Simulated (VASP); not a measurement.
Given:

```
CELL_PARAMETERS angstrom
      3.15585     0.00000     0.00000
     -1.57793     2.73305     0.00000
      0.00000     0.00000    24.87777
ATOMIC_POSITIONS crystal
  W  0.66667 0.33333 0.37836
  W  0.33333 0.66667 0.62164
  S  0.33333 0.66667 0.44166
  S  0.33333 0.66667 0.31498
  S  0.66667 0.33333 0.68502
  S  0.66667 0.33333 0.55834
```

Calculation: PBE GGA with D3 dispersion (Becke-Johnson damping), VASP's PBE PAW potentials (set 64) (plane waves; VASP). Numerical set-up: PREC = Normal, 400 eV cut-off, 12×12×1 Γ-centred mesh, Gaussian smearing of 0.050 eV, potentials W_sv S.

Question: Predict the energy per atom (σ→0).

Answer: 
```
Property                       Result
---------------------  --------------
energy per atom (σ→0)  -8.247 eV/atom
```

Only differences to runs with the same potentials and settings are physical.

The cell is a sheet with vacuum, built from WS2 (2H layered).
